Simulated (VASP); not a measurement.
# Harmonic vibrations of a molecule for 7 molecules with chlorine

PBE, harmonic vibrations, VASP 6.6.1. k mesh: 1 × 1 × 1; ENCUT (eV): 400.

| System | SMILES | Zero-point energy (eV) | Vibrational entropy at 298 K (meV/K) |
|---|---|---|---|
| GeCH₅Cl | [CH3][GeH2][Cl] | 1.418 | 0.405 |
| BiCH₃Cl₂ | [CH3][Bi]([Cl])[Cl] | 0.995 | 0.753 |
| AlNH₂Cl₂ | [NH2][Al]([Cl])[Cl] | 0.766 | 0.496 |
| VN₂H₃Cl₂ | [NH]=[V]([NH2])([Cl])[Cl] | 1.117 | 0.752 |
| BCNHCl | N#CBCl | 0.578 | 0.242 |
| SiH₂Cl₂ | Cl[SiH2]Cl | 0.540 | 0.201 |
| SiH₃Cl | [SiH3]Cl | 0.692 | 0.076 |

## Input for VN₂H₃Cl₂

INCAR.step1:
```
  PREC = Accurate
  ENCUT = 400
  EDIFF = 1E-8
  ISMEAR = 0
  SIGMA = 0.01
  ISYM = 0
  LREAL = F
  LASPH = T
  NELM = 100
  ALGO = Normal
  LWAVE = F
  LCHARG = F
  IBRION = 2
  NSW = 150
  ISIF = 2
  EDIFFG = -0.005
  POTIM = 0.5
```

INCAR.step2, as INCAR.step1 but for:
```
- IBRION = 2
- NSW = 150
- ISIF = 2
- EDIFFG = -0.005
- POTIM = 0.5
+ IBRION = 5
+ NFREE = 2
+ POTIM = 0.015
+ NSW = 1
```

KPOINTS:
```
k-points
0
Gamma
  1 1 1
```

POSCAR.step1:
```
VH3N2Cl2
1.0
   12.0000000000      0.0000000000      0.0000000000
    0.0000000000     13.0000000000      0.0000000000
    0.0000000000      0.0000000000     13.0000000000
N V Cl H
2 1 2 3
Direct
    0.4508291700      0.5861461500      0.5778538500
    0.5768458300      0.4210000000      0.5397461500
    0.5061791700      0.5285923100      0.4823461500
    0.3782125000      0.4763230800      0.3770846200
    0.6239541700      0.6293538500      0.4062307700
    0.4101208300      0.6322461500      0.6281461500
    0.5800708300      0.4022769200      0.6148769200
    0.6196375000      0.3709846200      0.4948923100
```

Commands (each step's output is kept before the next begins):
```
cat potpaw_PBE.64/N/POTCAR potpaw_PBE.64/V_sv/POTCAR potpaw_PBE.64/Cl/POTCAR potpaw_PBE.64/H/POTCAR > POTCAR
cp INCAR.step1 INCAR
cp POSCAR.step1 POSCAR
mpirun -np 8 vasp_gam > vasp.out
cp CONTCAR POSCAR
cp INCAR.step2 INCAR
mpirun -np 8 vasp_gam > vasp.out
```

Time and hardware: 7 timed runs behind this (inputs of 5 to 8 atoms) took 15 to 37 min of wall time each (median 18 min), on 4 to 8 MPI ranks of various Intel Xeon processors. The hosts were shared with other jobs, which can slow a run.
